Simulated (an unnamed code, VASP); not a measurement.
# Cross-check of HfS2 between VASP and the unnamed code, part 3 of 3

One calculation is typed for both programs; each brings its own data sets. How far apart do they land? The cell is taken from a series of runs on this material, whose earlier steps may have relaxed, scaled, displaced or heated it; both programs get it as it stands.

VASP 6.6.1 and the unnamed code.

So far: Starting point; the unnamed code: zone-centre phonons, PBE, pair 1; VASP: zone-centre phonons, PBE, pair 1; Differences.

## Step 5: unnamed code: zone-centre phonons, PBE, pair 2

Level of this step: the unnamed code beside VASP: Kohn-Sham DFT, plane waves, PBE (unnamed code).

Second derivatives magnify differences that forces hide, and they need a tight electronic threshold.

The cell is taken from a series of runs on this material, whose earlier steps may have relaxed, scaled, displaced or heated it; both programs get it as it stands.

input.yaml reads:

```yaml
crystal:
  lattice:
    - [3.6154089958, 0.0, 0.0]
    - [-1.8077044979, 3.1310360355, 0.0]
    - [0.0, 0.0, 29.504]
  atoms:
    - { symbol: Hf, position: [0.0, 0.0, 0.3389370933] }
    - { symbol: S, position: [0.3333333333, 0.6666666667, 0.3885157037] }
    - { symbol: S, position: [0.6666666667, 0.3333333333, 0.2893584829] }
  periodic: [true, true, false]
kpoints:
  mp_grid: { grid: [9, 9, 1] }
hamiltonian:
  xc: pbe
  pseudopotentials: { kind: paw, paw: { folder: soft_1 } }
scf:
  occupations: { method: fixed }
output:
  eigenvalues: true
phonons:
  method: dfpt
```

Started as:

```
$ dft run input.yaml --threads 4 --pin off --max-ram 16384MiB --backend cpu --events-out ev --progress --plain --runs-dir out
```

Numbers of over 12 decimals in the logs are rounded to 6 here.

What it wrote:

```text
[...]
Crystal: 3 atoms, lattice volume = 333.985 Å³
Basis set: ecut = 420 eV, 6423 PW (Γ), exchange–correlation on 50×50×400 points (8 copies of the dense FFT grid, shifted against one another)
Bands: 23, of which v1, the nominal top of the filled ones, is band 19 counted from 1 (18 counted from 0)
Symmetry: 12 space group operations
[...]
k-point 2: bands = [... 15 lower, -8.7140, -8.5051, -7.1369, -6.8697, -4.6157, -3.1506, -2.8177, -1.4221]
  k-point 24: bands = [... 15 lower, -8.8918, -8.6047, -8.3865, -7.3609, -3.8001, -3.4500, -2.0796, -1.1814]
[...]
ASR residual: 8.063e-5 → 0.000e0 eV/Å²; symmetrization residual: 4.862e-6 eV/Å²
[...]
ASR residual per site (eV/Å²): 8.06e-5 3.76e-5 4.04e-5
  Γ frequencies (cm⁻¹): 0.00 0.00 0.00 143.53 143.53 250.60 250.60 319.67 319.98
[...]
[key lines of the parts left out:]
SCF converged after 12 iterations
Free energy (F): -17531.041118 eV
Fermi energy:    -6.326497 eV
```

Wall time 36 s (4 threads of Arm Neoverse V2, shared host); peak memory 1.1 GiB.

## Step 6: VASP: zone-centre phonons, PBE, pair 2

The same cell, functional and mesh now go to VASP, with its own data sets.

INCAR reads:

```
SYSTEM = HfS2
PREC = Accurate
ENCUT = 500
EDIFF = 1E-08
NELM = 120
ISMEAR = 0
SIGMA = 0.01
LREAL = .FALSE.
ALGO = Normal
GGA = PE
NBANDS = 17
LASPH = .TRUE.
LORBIT = 11
LWAVE = .FALSE.
LCHARG = .FALSE.
ISIF = 2
IBRION = 8
GGA_COMPAT = .FALSE.
EFERMI = MIDGAP
NELMDL = -8
KPAR = 2
```

POSCAR reads:

```
HfS2
1.0
    3.6154089958      0.0000000000      0.0000000000
   -1.8077044979      3.1310360355      0.0000000000
    0.0000000000      0.0000000000     29.5040000000
Hf S
1 2
Direct
    0.0000000000      0.0000000000      0.3389370933
    0.3333333333      0.6666666667      0.3885157037
    0.6666666667      0.3333333333      0.2893584829
```

KPOINTS reads:

```
Automatic mesh
0
Gamma
9 9 1
0 0 0
```

PAW data sets: Hf_pv and S (PBE family, release 64).

Started as:

```
$ mpirun -np 2 vasp_std
```

What it wrote:

```text
[... set-up lines as in an earlier step ...]
 entering main loop
       N       E                     dE             d eps       ncg     rms          rms(c)
DAV:   1     0.109374016808E+03    0.10937E+03   -0.87854E+03   512   0.875E+02
DAV:   2    -0.952450194836E+01   -0.11890E+03   -0.11530E+03   551   0.166E+02
DAV:   3    -0.245291217100E+02   -0.15005E+02   -0.14962E+02   573   0.580E+01
DAV:   4    -0.247580437758E+02   -0.22892E+00   -0.22834E+00   591   0.901E+00
[...]
DAV:  28    -0.229181702086E+02   -0.10001E-06   -0.23590E-10   398   0.784E-05    0.744E-05
DAV:  29    -0.229181702204E+02   -0.11733E-07    0.15862E-10   429   0.379E-05    0.427E-06
DAV:  30    -0.229181702236E+02   -0.32392E-08    0.26347E-10   437   0.170E-05
   1 F= -.22918170E+02 E0= -.22918170E+02  d E =0.000000E+00
 Linear response reoptimize wavefunctions to high precision
DAV:   1    -0.229181702269E+02   -0.33206E-08    0.22649E-10   417   0.130E-05
DAV:   2    -0.229181702269E+02    0.72760E-11    0.22738E-10   340   0.388E-06
 Linear response DOF=           4
 Linear response progress:
[...]
RMM:  14    -0.103827051301E+00   -0.99120E-07    0.67005E-08  2517   0.298E-05    0.135E-05
RMM:  15    -0.103827027028E+00    0.24273E-07    0.34080E-08  2626   0.137E-05    0.316E-06
RMM:  16    -0.103827034301E+00   -0.72727E-08   -0.33904E-08  2366   0.966E-06    0.158E-06
 first order change of Fermi-energy   0.90402E-01
 force on displaced ion       2 direction 1 :  -4.544   0.001   0.002
 Linear response progress:
  Degree of freedom:   4/  4
       N       E                     dE             d eps       ncg     rms          rms(c)
RMM:   1    -0.145383903589E+00   -0.14538E+00    0.15219E-02   998   0.189E+00
RMM:   2    -0.143527421644E+00    0.18565E-02   -0.32002E-03   687   0.340E-01    0.574E-01
RMM:   3    -0.143532790633E+00   -0.53690E-05   -0.56144E-04   714   0.106E-01    0.310E-01
RMM:   4    -0.143692579469E+00   -0.15979E-03   -0.15967E-04   722   0.531E-02    0.548E-02
[...]
RMM:  24    -0.143608816239E+00    0.46885E-09    0.11401E-07   663   0.242E-05    0.221E-07
RMM:  25    -0.143608816728E+00   -0.48932E-09    0.11437E-07   501   0.234E-05    0.114E-07
RMM:  26    -0.143608817217E+00   -0.48887E-09    0.11558E-07   472   0.234E-05    0.444E-08
 first order change of Fermi-energy  -0.32610E+00
 force on displaced ion       2 direction 3 :   0.000  -0.000 -10.443
 Linear response finished
```

Hardware: 2 MPI ranks of AMD EPYC 9R45 (Zen 5), shared host.

Parts of OUTCAR (step 6):

```text
  Total        0.4319785      0.4319785     -0.2190613     -0.0000000      0.0000000      0.0000000
  in kB        2.0722697      2.0722697     -1.0508723     -0.0000000      0.0000000      0.0000000
  external PRESSURE =       1.0312224 kB  Pullay stress =       0.0000000 kB

 POSITION                                       TOTAL-FORCE (eV/Angst)
 -----------------------------------------------------------------------------------
      0.00000      0.00000     10.00000         0.000000      0.000000     -0.000000
     -0.00000      2.08736     11.46277        -0.000000      0.000000     -0.067470
      1.80770      1.04368      8.53723         0.000000      0.000000      0.067470
 -----------------------------------------------------------------------------------
    total drift:                                0.000000      0.000000      0.000019

[... 2 further parts left out ...]
```

## Step 7: Comparison

What differs besides the data sets and the points named for the pairs above, as far as they apply: the data sets hold 38 valence electrons in the unnamed code (on its PAW soft_1 files) and 22 in VASP. Total energies have different zeros and are not compared.

The two programs side by side:

| quantity | unnamed code | VASP | difference |
| --- | --- | --- | --- |
| optical mode 1 to 2 (cm⁻¹) | 143.5 | 140.9 | +1.84 % |
| optical mode 3 to 4 (cm⁻¹) | 250.6 | 249.9 | +0.27 % |
| optical mode 5 (cm⁻¹) | 319.7 | 319.4 | +0.09 % |
| optical mode 6 (cm⁻¹) | 320.0 | 319.5 | +0.15 % |

Modes are paired by rising frequency, not by their patterns, so a pair may set unlike modes beside each other; they are those without the splitting of longitudinal modes. Where the cell holds vacuum, a pressure given here is an average over it and none of the material.

## Step 8: unnamed code: zone-centre phonons, PBE, pair 3

Second derivatives magnify differences that forces hide, and they need a tight electronic threshold.

The cell is taken from a series of runs on this material, whose earlier steps may have relaxed, scaled, displaced or heated it; both programs get it as it stands.

input.yaml, the sections that differ from step 5:

```yaml
crystal:
  lattice:
    - [3.578889713, 0.0, 0.0]
    - [-1.7894448565, 3.1626626621, 0.0]
    - [0.0, 0.0, 29.504]
  atoms:
    - { symbol: Hf, position: [0.0, 0.0, 0.3389370933] }
    - { symbol: S, position: [0.3318613708, 0.6637227417, 0.3885170792] }
    - { symbol: S, position: [0.6681386292, 0.3362772583, 0.2893571074] }
  periodic: [true, true, false]
# kpoints, hamiltonian, scf, output, phonons: as in step 5
```

Started as:

```
$ dft run input.yaml --threads 4 --pin off --max-ram 16384MiB --backend cpu --events-out ev --progress --plain --runs-dir out
```

What it wrote:

```text
[...]
Crystal: 3 atoms, lattice volume = 333.950 Å³
Basis set: ecut = 420 eV, 6433 PW (Γ), exchange–correlation on 60×60×400 points (8 copies of the dense FFT grid, shifted against one another)
Bands: 23, of which v1, the nominal top of the filled ones, is band 19 counted from 1 (18 counted from 0)
Symmetry: 4 space group operations
[...]
k-point 2: bands = [... 15 lower, -8.6420, -8.5399, -7.0414, -6.8920, -4.6582, -3.0997, -2.7884, -1.4555]
  k-point 24: bands = [... 15 lower, -8.8795, -8.5693, -8.4294, -7.3705, -3.8175, -3.4912, -1.9424, -1.2289]
[...]
ASR residual: 1.080e-4 → 0.000e0 eV/Å²; symmetrization residual: 4.267e-6 eV/Å²
[...]
ASR residual per site (eV/Å²): 1.08e-4 7.05e-5 6.97e-5
  Γ frequencies (cm⁻¹): 0.00 0.00 0.00 141.13 144.69 249.19 251.65 319.78 320.08
[...]
[key lines of the parts left out:]
SCF converged after 11 iterations
Free energy (F): -17531.036080 eV
Fermi energy:    -6.266849 eV
```

It took 52 s on 4 threads of Arm Neoverse V2, shared host; peak memory 1.2 GiB.

## Step 9: VASP: zone-centre phonons, PBE, pair 3

The same cell, functional and mesh now go to VASP, with its own data sets.

INCAR is that of step 6.

POSCAR reads:

```
HfS2
1.0
    3.5788897130      0.0000000000      0.0000000000
   -1.7894448565      3.1626626621      0.0000000000
    0.0000000000      0.0000000000     29.5040000000
Hf S
1 2
Direct
    0.0000000000      0.0000000000      0.3389370933
    0.3318613708      0.6637227417      0.3885170792
    0.6681386292      0.3362772583      0.2893571074
```

KPOINTS is that of step 6.

Started as:

```
$ mpirun -np 2 vasp_std
```

What it wrote:

```text
[... set-up lines as in an earlier step ...]
 entering main loop
       N       E                     dE             d eps       ncg     rms          rms(c)
DAV:   1     0.112647631153E+03    0.11265E+03   -0.90381E+03  1066   0.889E+02
DAV:   2    -0.930124668885E+01   -0.12195E+03   -0.11821E+03  1125   0.171E+02
DAV:   3    -0.245067071593E+02   -0.15205E+02   -0.15160E+02  1194   0.589E+01
DAV:   4    -0.247529681667E+02   -0.24626E+00   -0.24555E+00  1210   0.939E+00
[...]
DAV:  28    -0.229131462209E+02   -0.44793E-07    0.17044E-10   955   0.493E-05    0.128E-04
DAV:  29    -0.229131462665E+02   -0.45607E-07    0.65244E-11   832   0.455E-05    0.551E-05
DAV:  30    -0.229131462693E+02   -0.28454E-08    0.25788E-10   865   0.155E-05
   1 F= -.22913146E+02 E0= -.22913146E+02  d E =0.000000E+00
 Linear response reoptimize wavefunctions to high precision
DAV:   1    -0.229131462729E+02   -0.36102E-08    0.24735E-10   859   0.157E-05
DAV:   2    -0.229131462729E+02   -0.63665E-11    0.25560E-10   767   0.419E-06
 Linear response DOF=           6
 Linear response progress:
[...]
RMM:  15    -0.104077636408E+00    0.30812E-07    0.14059E-07  1525   0.396E-05    0.129E-05
RMM:  16    -0.104077604787E+00    0.31621E-07    0.55736E-08  1549   0.393E-05    0.214E-06
RMM:  17    -0.104077607240E+00   -0.24531E-08    0.44009E-08  1521   0.374E-05    0.122E-06
 first order change of Fermi-energy   0.23764E+00
 force on displaced ion       2 direction 2 :   0.000  -4.475   0.227
 Linear response progress:
  Degree of freedom:   6/  6
       N       E                     dE             d eps       ncg     rms          rms(c)
RMM:   1    -0.145463615551E+00   -0.14546E+00    0.14444E-02  2102   0.190E+00
RMM:   2    -0.143536229721E+00    0.19274E-02   -0.32567E-03  1437   0.342E-01    0.574E-01
RMM:   3    -0.143537926052E+00   -0.16963E-05   -0.56409E-04  1497   0.106E-01    0.310E-01
RMM:   4    -0.143697866061E+00   -0.15994E-03   -0.16234E-04  1534   0.532E-02    0.551E-02
[...]
RMM:  17    -0.143614019798E+00   -0.19914E-07    0.12354E-07  1621   0.410E-05    0.113E-05
RMM:  18    -0.143613991965E+00    0.27834E-07    0.11045E-07  1574   0.482E-05    0.387E-06
RMM:  19    -0.143613988225E+00    0.37397E-08    0.94596E-08  1445   0.298E-05    0.148E-06
 first order change of Fermi-energy  -0.34070E+00
 force on displaced ion       2 direction 3 :  -0.000   0.236 -10.447
 Linear response finished
```

Parts of OUTCAR (step 9):

```text
  Total        0.9346713     -0.0543058     -0.2192729      0.0000000      0.0043704      0.0000000
  in kB        4.4842249     -0.2605403     -1.0519942      0.0000000      0.0209678      0.0000000
  external PRESSURE =       1.0572301 kB  Pullay stress =       0.0000000 kB

 POSITION                                       TOTAL-FORCE (eV/Angst)
 -----------------------------------------------------------------------------------
      0.00000      0.00000     10.00000         0.000000     -0.000000      0.000000
     -0.00000      2.09913     11.46281         0.000000      0.001570     -0.067529
      1.78944      1.06353      8.53719         0.000000     -0.001570      0.067529
 -----------------------------------------------------------------------------------
    total drift:                                0.000000      0.000000      0.000018

[... 1 part as in an earlier step ...]

[... 1 further part left out ...]
```

## Step 10: Side by side

What differs besides the data sets and the points named for the pairs above, as far as they apply: the data sets hold 38 valence electrons in the unnamed code (on its PAW soft_1 files) and 22 in VASP. Total energies have different zeros and are not compared.

Compared:

| quantity | unnamed code | VASP | difference |
| --- | --- | --- | --- |
| optical mode 1 (cm⁻¹) | 141.1 | 138.9 | +1.61 % |
| optical mode 2 (cm⁻¹) | 144.7 | 142.4 | +1.63 % |
| optical mode 3 (cm⁻¹) | 249.2 | 248.1 | +0.45 % |
| optical mode 4 (cm⁻¹) | 251.7 | 250.9 | +0.28 % |
| optical mode 5 (cm⁻¹) | 319.8 | 319.5 | +0.08 % |
| optical mode 6 (cm⁻¹) | 320.1 | 319.7 | +0.11 % |

Modes are paired by rising frequency, not by their patterns, so a pair may set unlike modes beside each other; they are those without the splitting of longitudinal modes. Where the cell holds vacuum, a pressure given here is an average over it and none of the material.

## Step 11: What came out

```yaml
r_m_s_difference_of_the_optical_zone_centre_modes_each_program_s_sorted_by_frequency_zone_centre_phonons_pbe_pair_1: 1.5 cm⁻¹
difference_in_optical_mode_1_zone_centre_phonons_pbe_pair_1: +1.9 %
r_m_s_difference_of_the_optical_zone_centre_modes_each_program_s_sorted_by_frequency_zone_centre_phonons_pbe_pair_2: 1.6 cm⁻¹
difference_in_optical_mode_1_to_2_zone_centre_phonons_pbe_pair_2: +1.8 %
r_m_s_difference_of_the_optical_zone_centre_modes_each_program_s_sorted_by_frequency_zone_centre_phonons_pbe_pair_3: 1.4 cm⁻¹
difference_in_optical_mode_2_zone_centre_phonons_pbe_pair_3: +1.6 %
```

The r.m.s. difference of the optical zone-centre modes, each program's sorted by frequency is 1.5 cm⁻¹ (zone-centre phonons, PBE, pair 1). The data sets hold unlike numbers of valence electrons (38 in the unnamed code and 22 in VASP), so part of the differences may come from the potentials. Among the rows given in per cent, the largest difference of the zone-centre phonons, PBE, pair 1 pair is in optical mode 1, +1.9 %. Among the rows given in per cent, the largest difference of the zone-centre phonons, PBE, pair 2 pair is in optical mode 1 to 2, +1.8 %. Among the rows given in per cent, the largest difference of the zone-centre phonons, PBE, pair 3 pair is in optical mode 2, +1.6 %. How closely two codes agree says nothing of how well the functional describes the real material.

[Lines on the potential files, build, host, timing and source positions are cut from VASP's logs without a mark.]

[Logs are printed without paths, hosts, clocks, repeated set-up lines and the standing remarks that a program may print on its own settings, such as how far it seeks lower states.]

[Hosts, paths, dates, database ids (printed as entryN), source tags and the programs' standing remarks are cut or masked in the printed files.]

[VASP runs that did not converge can be left out without a line of their own.]
